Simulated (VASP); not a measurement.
Consider the following.

```yaml
crystal:
  lattice:
    - [2.82192, 0.00000, 0.00000]
    - [0.00000, 2.82192, 0.00000]
    - [0.00000, 0.00000, 2.82192]
  atoms:
    - { symbol: Al, position: [0.50000, 0.50000, 0.50000] }
    - { symbol: Co, position: [0.00000, 0.00000, 0.00000] }
```

These are PBEsol GGA, VASP's PBE PAW potentials (set 64) (plane waves; VASP) values and carry that method's errors. Numerical set-up: 480 eV cut-off, 16×16×16 Γ-centred mesh, first-order Methfessel-Paxton smearing of 0.10 eV, potentials Al Co.

Stress in GPa, positive for a compressed cell; the cube axes lie along x, y and z, and the ions stay on their sites.

```tsv
strain	σxx	σyy	σzz
none	0.21	0.21	0.21
εxx = +0.5 %, εyy = +0.5 %	-2.01	-2.01	-1.03
εxx = -0.5 %, εyy = -0.5 %	2.54	2.54	1.53
εxx = +1.0 %, εyy = +1.0 %	-4.12	-4.12	-2.20
εxx = -1.0 %, εyy = -1.0 %	4.99	4.99	2.94
εxx = +1.5 %, εyy = +1.5 %	-6.17	-6.17	-3.36
εxx = -1.5 %, εyy = -1.5 %	7.54	7.54	4.47
εxx = +2.0 %, εyy = +2.0 %	-8.06	-8.06	-4.42
εxx = -2.0 %, εyy = -2.0 %	10.20	10.20	6.13
```

**Question.** Fit C11 and C12 to these rows, and predict the stress for εxx = -2.5 %, εyy = -2.5 %.

**Answer.** Least squares on Δσ_i = −C11 ε_i − C12 (ε_j + ε_k) over all components shown gives C11 = 326 GPa and C12 = 131 GPa, and so σxx, σyy, σzz = 11.62, 11.62, 6.75 GPa. The run gave 12.98, 12.98, 7.94 GPa; the difference holds the non-linear terms and numerical noise.

Left out are shears, moved atoms, failed runs and, from the fit, strains over 2.5 %.

The compound is CoAl in the CsCl type structure. The run is not spin-polarised, so no magnetic state was tried.
